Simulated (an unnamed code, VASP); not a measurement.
# MgS: VASP beside the unnamed code

Aim: how closely do two programs agree when they are given the same cell, functional and k mesh? The cell is generated by rule, not measured, and may not be a known phase. The structure shown is the end of the unnamed-code relaxation below.

Calculated with the unnamed code; plane waves, with VASP 6.6.1 beside it; PBEsol.

The structure was built from a prototype and need not be the compound's stable phase.

### Step 1. The starting structure

Symmetry: I-4m2, No. 119, tetragonal system. Conventional cell: a = 4.059 Å, b = 4.059 Å, c = 5.517 Å, α = 90.00°, β = 90.00°, γ = 90.00°. Nearest to Mg lie 4 S at 2.45 Å. Nearest to S lie 4 Mg at 2.45 Å. Farther neighbours and most contacts between anions are not listed.

### Step 2. The unnamed code: relaxation, PBEsol

The unnamed code runs on its default PAW (the set named soft_2) files.

This run makes the geometry at which the two programs are then compared.

Contents of input.yaml:

```yaml
crystal:
  lattice:
    - [4.059, 0.0, 0.0]
    - [0.0, 4.059, 0.0]
    - [0.0, 0.0, 5.6717950052]
  atoms:
    - { symbol: Mg, position: [0.0, 0.0, 0.0] }
    - { symbol: S, position: [0.5, 0.0, 0.25] }
    - { symbol: Mg, position: [0.5, 0.5, 0.5] }
    - { symbol: S, position: [0.0, 0.5, 0.75] }
kpoints:
  mp_grid: { grid: [6, 6, 4] }
scf:
  occupations: { method: fixed }
  max_iter: 120
hamiltonian:
  xc: pbesol
output: {}
relax:
  f_tol: 0.01
  max_steps: 40
  cell: { fix: [a, b, angles] }
```

Command:

```console
> dft run input.yaml --threads 4 --pin off --max-ram 10240MiB --backend cpu --events-out ev --progress --plain --runs-dir out
```

Numbers of over 12 decimals in the logs are rounded to 6 here.

What it wrote:

```text
Engine: dft, aarch64-unknown-linux-gnu
Pseudopotentials: kind: paw
Pseudopotential: Mg, paw, valence charge 10, recommended cutoff 420 eV (normal), Mg.paw
Pseudopotential: S, paw, valence charge 6, recommended cutoff 420 eV (normal), S.paw
Functional definition: PBEsol
  exchange = pbesol_x
  correlation = pbesol_c
Crystal: 4 atoms, lattice volume = 93.446 Å³
Basis set: ecut = 420 eV, 1859 PW (Γ), exchange–correlation on 60×60×80 points (8 copies of the dense FFT grid, shifted against one another)
Bands: 20, of which v1, the nominal top of the filled ones, is band 16 counted from 1 (15 counted from 0)
Symmetry: 16 space group operations
Space group: I-4m2 (ITA 119), of the structure as read, at distance tolerance 4.5e-5 Å
k-points: 30 of 144 (time reversal used)
Non-local potential: Mg, projectors of the file, l = 0: 3, l = 1: 2, l = 2: 1
Non-local potential: S, projectors of the file, l = 0: 2, l = 1: 2, l = 2: 2
PAW form: soft (Blöchl's): semilocal exchange-correlation on the pseudo side does not see the compensation charge
PAW frozen core: Mg, regenerated for the run's functional, and the local potential with it (the file was generated under x = pbe(κ = 0.804, μ = 0.219515), c = pbe(β = 0.066725))
PAW frozen core: S, regenerated for the run's functional, and the local potential with it (the file was generated under x = pbe(κ = 0.804, μ = 0.219515), c = pbe(β = 0.066725))
PAW one-centre angular grid: Mg, 110 points (default); XC on 64 Gauss nodes
PAW one-centre angular grid: S, 110 points (default); XC on 64 Gauss nodes
Initial density: superposition of atomic densities (neutral atoms: chi_scale 0, normalization atom), corrected by the library's trained network
Initial wavefunctions: pseudopotential atomic-orbital guess
Functional: x = pbesol(κ = 0.804, μ = 0.123457), c = pbesol(β = 0.046)
SCF iter   1: F=—  HF=-5599.512353 eV  |F-HF|=—  |Δ(HF+E_count)|=         —  Δρ=3.06e-3  dr2=1.50e-2  ethr=1.77e-3  ⟨swp⟩=5.0  Hψ=2588  notcnv=0  defer=59
preconditioner: auto → Resta (q_TF=auto, 2.282 Å⁻¹)  ε∞=3.6  [insulator: Δε(μ)=3.089 eV  Ē_g=9.537 eV  n_scr=20 (ndim 8)  ℏωp=15.4 eV  f_vac=0.024  ε∞_Penn≈3.6]
SCF iter   2: F=—  HF=-5599.504880 eV  |F-HF|=—  |Δ(HF+E_count)|=   7.47e-3  Δρ=1.53e-3  dr2=3.65e-3  ethr=4.69e-5  ⟨swp⟩=2.1  Hψ=1130  notcnv=0  defer=60
SCF iter   3: F=—  HF=-5599.504047 eV  |F-HF|=—  |Δ(HF+E_count)|=   8.32e-4  Δρ=4.21e-4  dr2=1.19e-4  ethr=1.14e-5  ⟨swp⟩=2.9  Hψ=1108  notcnv=0  defer=60
SCF iter   4: F=—  HF=-5599.504077 eV  |F-HF|=—  |Δ(HF+E_count)|=   3.04e-5  Δρ=2.27e-4  dr2=4.93e-5  ethr=3.73e-7  ⟨swp⟩=2.0  Hψ=1080  notcnv=0  defer=60
SCF iter   5: F=—  HF=-5599.504071 eV  |F-HF|=—  |Δ(HF+E_count)|=   6.03e-6  Δρ=8.65e-5  dr2=8.50e-6  ethr=1.54e-7  ⟨swp⟩=3.0  Hψ=1260  notcnv=0
SCF iter   6: F=—  HF=-5599.504069 eV  |F-HF|=—  |Δ(HF+E_count)|=   2.33e-6  Δρ=8.95e-6  dr2=1.06e-7  ethr=2.66e-8  ⟨swp⟩=2.0  Hψ=1020  notcnv=0
SCF iter   7: F=-5599.504069 eV  HF=-5599.504069 eV  |F-HF|=3.81e-9  |Δ(HF+E_count)|=   1.43e-7  Δρ=1.60e-6  dr2=3.40e-9  ethr=3.13e-10  ⟨swp⟩=4.0  Hψ=1917  notcnv=0
SCF 1 converged in 7 iterations: F = -5599.504069 eV  dr2 = 3.40e-9
  greatest PAW one-centre occupation: 1.000 electrons in one spin orbital (limit 2), on the Mg atom at site 2 (counted from 0), in its partial waves of l = 0
relax step   1: F+E_penalty+E_count = -5599.50406926 eV  Δ(F+E_penalty+E_count) = +0.000e0 eV  max|allowed force component| = 1.160e-16 eV/Å  Δτ_max = 0.0000 Å  P = -1.864 GPa  Ω = 93.446 Å³  fix = [a, b, alpha, beta, gamma]  reactions: a -1.945, b -1.945 GPa  (7 SCF iters, dr2 threshold 1.00e-7 eV, accepted)
[...]
relax step   2: F+E_penalty+E_count = -5599.51532752 eV  Δ(F+E_penalty+E_count) = -1.126e-2 eV  max|allowed force component| = 1.056e-16 eV/Å  Δτ_max = 0.0000 Å  P = -1.049 GPa  Ω = 91.952 Å³  energy of the carried Pulay correction = +3.483e-5 eV  fix = [a, b, alpha, beta, gamma]  reactions: a -1.221, b -1.221 GPa  (5 SCF iters, dr2 threshold 4.00e-7 eV, accepted)
[...]
relax step   3: F+E_penalty+E_count = -5599.51764439 eV  Δ(F+E_penalty+E_count) = -2.317e-3 eV  max|allowed force component| = 6.332e-17 eV/Å  Δτ_max = 0.0000 Å  P = -0.442 GPa  Ω = 90.901 Å³  energy of the carried Pulay correction = +5.969e-5 eV  fix = [a, b, alpha, beta, gamma]  reactions: a -0.666, b -0.666 GPa  (4 SCF iters, dr2 threshold 4.00e-7 eV, accepted)
[...]
relax step   4: F+E_penalty+E_count = -5599.51759021 eV  Δ(F+E_penalty+E_count) = +5.418e-5 eV  max|allowed force component| = 3.860e-17 eV/Å  Δτ_max = 0.0000 Å  P = -0.442 GPa  Ω = 90.901 Å³  fix = [a, b, alpha, beta, gamma]  reactions: a -0.666, b -0.666 GPa  stress off target by 5.73e-3 GPa on what of the cell is left free  SCF on the basis re-selected at this cell (its energy is not comparable with the rows above)  (6 SCF iters)
basis re-selected at this cell: Δ(F+E_penalty+E_count) = +5.418e-5 eV, ΔP = -0.001 GPa vs the last step (what re-selecting the basis moved, of the pressure what is left beyond the Pulay correction that the steps carried, after the strain that the cell walked since its last selection, with what the two solves' SCF thresholds leave and, on support functions, any second-order correction that the steps lacked; it is no m [...]
SCF converged after 6 iterations
Free energy (F): -5599.517590 eV
Harris-Foulkes:  -5599.517590 eV  (|F-HF|=1.64e-11)
Internal energy: -5599.517590 eV  (E = F + TS)
E sigma→0 (E₀):  -5599.517590 eV
Fermi energy:    3.119743 eV
--- Per-component energies (eV) ---
  E_band       = -738.963894
  E_kinetic    = 367.199765
  E_local      = -3767.370462  (includes V_loc(G=0)·N_el)
  E_nonlocal   = 248.870170
  E_hartree    = 1363.251450
  E_xc         = -250.950136
  E_vxc        = -250.901663  (∫ρ·V_xc dr)
  E_paw        = -1730.802516  (= ΣΔE_a)
  E_vpaw       = -63.264582  (= ΣTr[D̂ρ^β])
  E_aug_tail   = -0.000003  (compensation charges beyond the density's cutoff)
  E_ewald      = -1829.957481
  E_core_change = 0.241623  (= ΣΔE_core)
  E_smearing   = -0.000000  (= −TS)
  E_closure    = -0.000000  (closes the sum)
  Σ components = -5599.517590   (vs F -5599.517590, Δ=0.00e0)
--- Forces (eV/Å), atoms counted from 1 ---
  atom   1  Mg    -0.00000000    -0.00000000     0.00000000
  atom   2  S      0.00000000     0.00000000    -0.00000000
  atom   3  Mg    -0.00000000    -0.00000000     0.00000000
  atom   4  S      0.00000000     0.00000000    -0.00000000
  max |Σ_I F_I| component: 9.89e-17 eV/Å
--- Stress (GPa, compression-positive) ---
       -0.666232       0.000000       0.000000
        0.000000      -0.666232       0.000000
        0.000000       0.000000       0.005727
  P = ⅓ Tr σ = -0.4422 GPa (-4.422 kbar)
--- Relaxed structure (3 steps of the walk, 3 accepted, 1 SCFs on fresh bases) ---
  F+E_penalty+E_count = -5599.51759021 eV   max|allowed force component| = 3.860e-17 eV/Å   (the final SCF, on the basis selected at the relaxed cell)
  cell:  # Å, volume = 90.9009 Å³
    - [4.059, 0, 0]
    - [0, 4.059, 0]
    - [0, 0, 5.517343]
  atoms:
    - { symbol: Mg, position: [0, 0, 0] }
    - { symbol: S, position: [0.5, 0, 0.250000] }
    - { symbol: Mg, position: [0.5, 0.5, 0.500000] }
    - { symbol: S, position: [0, 0.5, 0.750000] }
```

Wall time 4.6 s (4 threads of Arm Neoverse V1, shared host); peak memory 0.38 GiB.

In the SCF lines HF is the Harris–Foulkes energy and dr2 the Hartree energy of the density residual, in eV; the loop may stop once dr2 is under the threshold and the program's other checks hold. Hψ counts applications of the Hamiltonian.

### Step 3. VASP: single point, PBEsol

The same cell, functional and mesh now go to VASP, with its own data sets.

Lines of VASP's logs that name or quote its potential files are left out.

Contents of INCAR:

```
  PREC = Accurate
  ENCUT = 520
  EDIFF = 1E-6
  ISMEAR = 0
  SIGMA = 0.01
  LREAL = F
  LASPH = T
  NELM = 60
  ALGO = Normal
  ISIF = 2
  LWAVE = F
  LCHARG = T
  GGA = PS
  LELF = T
  LVHAR = T
  NBANDS = 16
```

Contents of POSCAR:

```
MgS
1.0
    4.0590000000      0.0000000000      0.0000000000
    0.0000000000      4.0590000000      0.0000000000
    0.0000000000      0.0000000000      5.5173425111
Mg S
2 2
Direct
    0.0000000000      0.0000000000      0.0000000000
    0.5000000000      0.5000000000      0.5000000000
    0.5000000000      0.0000000000      0.2500000000
    0.0000000000      0.5000000000      0.7500000000
```

Contents of KPOINTS:

```
regular mesh
0
Gamma
  6 6 4
```

Potentials, in the order of the species: Mg and S (PBE family, release 64).

Command:

```console
> mpirun -np 1 vasp_std > vasp.out
```

What it wrote:

```text
[banner, memory and clock lines left out]
POSCAR found type information on POSCAR MgS
 POSCAR found :  2 types and       4 ions
|                                                                             |
|                                                                             |
|     You enforced a specific xc type in the INCAR file but a different       |
|     [... a line on the potential file left out ...]
|     I HOPE YOU KNOW WHAT YOU ARE DOING!                                     |
|                                                                             |

 LDA part: xc-table for (Slater+PW92), standard interpolation
 POSCAR, INCAR and KPOINTS ok, starting setup
 FFT: planning ... GRIDC
 FFT: planning ... GRID_SOFT
 FFT: planning ... GRID
 WAVECAR not read
 entering main loop
N       E                     dE             d eps       ncg     rms          rms(c)
DAV:   1     0.617067031779E+02    0.61707E+02   -0.59746E+03   960   0.801E+02
DAV:   2    -0.128663976969E+02   -0.74573E+02   -0.67496E+02  1424   0.136E+02
DAV:   3    -0.187269914459E+02   -0.58606E+01   -0.58383E+01  1272   0.411E+01
DAV:   4    -0.187968422456E+02   -0.69851E-01   -0.69841E-01  1208   0.557E+00
DAV:   5    -0.187980817326E+02   -0.12395E-02   -0.12394E-02  1272   0.746E-01    0.528E+00
DAV:   6    -0.179033830887E+02    0.89470E+00   -0.13302E+00   992   0.528E+00    0.385E+00
DAV:   7    -0.178257309211E+02    0.77652E-01   -0.32163E-01  1152   0.263E+00    0.277E+00
DAV:   8    -0.178305817920E+02   -0.48509E-02   -0.28510E-02  1048   0.108E+00    0.163E+00
DAV:   9    -0.178283331760E+02    0.22486E-02   -0.36711E-03  1168   0.381E-01    0.423E-01
DAV:  10    -0.178284946545E+02   -0.16148E-03   -0.93108E-04  1208   0.139E-01    0.232E-02
DAV:  11    -0.178285153512E+02   -0.20697E-04   -0.32076E-05  1144   0.318E-02    0.724E-02
DAV:  12    -0.178285137503E+02    0.16008E-05   -0.61415E-06  1208   0.125E-02    0.125E-02
DAV:  13    -0.178285138908E+02   -0.14046E-06   -0.29768E-07   880   0.316E-03
   1 F= -.17828514E+02 E0= -.17828514E+02  d E =-.523663E-21
```

From OUTCAR (step 3):

```text
 ion  position               nearest neighbor table
   1  0.000  0.000  0.000-   3 2.45   4 2.45   4 2.45   3 2.45
   2  0.500  0.500  0.500-   3 2.45   4 2.45   3 2.45   4 2.45
   3  0.500  0.000  0.250-   1 2.45   2 2.45   2 2.45   1 2.45
   4  0.000  0.500  0.750-   1 2.45   2 2.45   1 2.45   2 2.45

   2 primitive cells build up your supercell.

   2 primitive cells build up your supercell.

----------------------------------------------------------------------------------------

  volume of cell :      45.4504

  direct lattice vectors                    reciprocal lattice vectors
    -2.029500000 -2.029500000 -2.758671256    -0.000000000 -0.246366100 -0.181246678
     2.029500000  2.029500000 -2.758671256     0.246366100  0.000000000 -0.181246678
     2.029500000 -2.029500000  2.758671256     0.246366100 -0.246366100  0.000000000

 Following reciprocal coordinates:
            Coordinates               Weight
  0.000000  0.000000  0.000000      1.000000
  0.166667  0.000000  0.000000      4.000000
  0.333333  0.000000  0.000000      4.000000
  0.500000  0.000000  0.000000      2.000000
  0.166667  0.166667  0.000000      4.000000
  0.333333  0.166667  0.000000      8.000000
  0.500000  0.166667  0.000000      4.000000
  0.333333  0.333333  0.000000      4.000000
  0.500000  0.333333  0.000000      4.000000
  0.500000  0.500000  0.000000      1.000000
  0.000000  0.000000  0.250000      2.000000
  0.166667  0.000000  0.250000      8.000000
  0.333333  0.000000  0.250000      8.000000
[...]
13       9.1170      0.00000
     14       9.2453      0.00000
     15       9.9239      0.00000
     16      10.7541      0.00000

 k-point    13 :       0.3333    0.0000    0.2500
  band No.  band energies     occupation
      1      -9.8281      2.00000
      2      -9.4663      2.00000
      3      -1.8405      2.00000
      4      -1.3515      2.00000
      5      -0.1914      2.00000
      6       0.2909      2.00000
      7       0.7199      2.00000
      8       0.7488      2.00000
      9       6.0312      0.00000
     10       6.3608      0.00000
     11       7.7983      0.00000
     12       8.6585      0.00000
     13       8.7445      0.00000
     14       9.2253      0.00000
     15       9.4675      0.00000
     16       9.6785      0.00000

 k-point    14 :       0.5000    0.0000    0.2500
  band No.  band energies     occupation
      1      -9.5901      2.00000
      2      -9.5901      2.00000
      3      -1.8967      2.00000
      4      -1.8967      2.00000
      5       0.2823      2.00000
      6       0.2823      2.00000
      7       0.5548      2.00000
      8       0.5548      2.00000
      9       6.5240      0.00000
     10       6.5240      0.00000
     11       7.8344      0.00000
     12       7.8344      0.00000
     13       8.7542      0.00000
     14       8.7542      0.00000
     15       9.7650      0.00000
     16       9.7650      0.00000

 k-point    15 :       0.1667    0.1667    0.2500
  band No.  band energies     occupation
      1      -9.9687      2.00000
      2      -9.4404      2.00000
      3      -1.4915      2.00000
      4      -0.6300      2.00000
      5      -0.5391      2.00000
      6       0.0832      2.00000
      7       0.4327      2.00000
      8       0.9236      2.00000
      9       6.0682      0.00000
     10       6.1744      0.00000
     11       7.7027      0.00000
     12       8.2296      0.00000
     13       8.7608      0.00000
     14       8.8546      0.00000
     15       9.5074      0.00000
     16      10.3422      0.00000

 [... further k-points ...]

------------------------ aborting loop because EDIFF is reached ----------------------------------------

  FORCE on cell =-STRESS in cart. coord.  units (eV):
  Direction    XX          YY          ZZ          XY          YZ          ZX
  --------------------------------------------------------------------------------------
  augment   -34.21826   -34.21826   -34.26737     0.00000     0.00000     0.00000
  -------------------------------------------------------------------------------------
  Total       -0.4314681     -0.4314681     -0.0467223      0.0000000      0.0000000      0.0000000
  in kB       -7.6048595     -7.6048595     -0.8235053      0.0000000      0.0000000      0.0000000
  external PRESSURE =      -5.3444081 kB  Pullay stress =       0.0000000 kB

 VOLUME and BASIS-vectors are now :
 -----------------------------------------------------------------------------
  energy-cutoff  :      520.00
  volume of cell :       90.90
      direct lattice vectors                 reciprocal lattice vectors
     4.059000000  0.000000000  0.000000000     0.246366100  0.000000000  0.000000000
     0.000000000  4.059000000  0.000000000     0.000000000  0.246366100  0.000000000
     0.000000000  0.000000000  5.517342511     0.000000000  0.000000000  0.181246678

 POSITION                                       TOTAL-FORCE (eV/Angst)
 -----------------------------------------------------------------------------------
      0.00000      0.00000      0.00000        -0.000000      0.000000     -0.000000
      2.02950      2.02950      2.75867         0.000000     -0.000000     -0.000000
      2.02950      0.00000      1.37934        -0.000000     -0.000000     -0.000000
      0.00000      2.02950      4.13801        -0.000000     -0.000000      0.000000
 -----------------------------------------------------------------------------------
    total drift:                                0.000000     -0.000000     -0.000000

  FREE ENERGIE OF THE ION-ELECTRON SYSTEM (eV)
  ---------------------------------------------------
  free  energy   TOTEN  =       -17.8285138908 eV

  energy  without entropy=      -17.8285138908  energy(sigma->0) =      -17.82851389

[... 9 further parts left out ...]
```

The run ends at a pressure of -0.53 GPa.

### Step 4. Comparison

Known differences besides the potentials themselves: fixed occupations in the unnamed code, narrow Gaussian smearing in VASP; the data sets hold 32 valence electrons in the unnamed code (on its default PAW (the set named soft_2) files) and 16 in VASP; the cutoff is 420 eV in the unnamed code and 520 eV in VASP; the unnamed code makes its cores anew for this functional, VASP keeps those of its PBE data sets; the unnamed code's pressure holds a Pulay correction, VASP's none. Total energies have different zeros and are not compared.

The two programs side by side:

| quantity | unnamed code | VASP | difference |
| --- | --- | --- | --- |
| pressure (GPa) | -0.44 | -0.53 | +0.09 |
| gap on the k mesh (eV) | 3.215 | 3.218 | -0.003 |

A gap on the mesh is an upper bound, since the band edges may lie between its points.

### Step 5. Summary of results

```yaml
difference_in_gap_on_the_k_mesh_single_point_pbesol: -0.0027 eV
```

What this shows: The difference in gap on the k mesh is -0.0027 eV (single point, PBEsol), within the 0.08 eV picked in this series as the mark of a large difference. The data sets hold unlike numbers of valence electrons (32 in the unnamed code and 16 in VASP), so part of the differences may come from the potentials. 1 further pair of this series is not shown here. How closely two codes agree says nothing of how well the functional describes the real material.

[Lines on the potential files, build, host, timing and source positions are cut from VASP's logs without a mark.]

[Logs are printed without paths, hosts, clocks, repeated set-up lines and the standing remarks that a program may print on its own settings, such as how far it seeks lower states.]

[Hosts, paths, dates, database ids (printed as entryN), source tags and the programs' standing remarks are cut or masked in the printed files.]

[VASP runs that did not converge can be left out without a line of their own.]
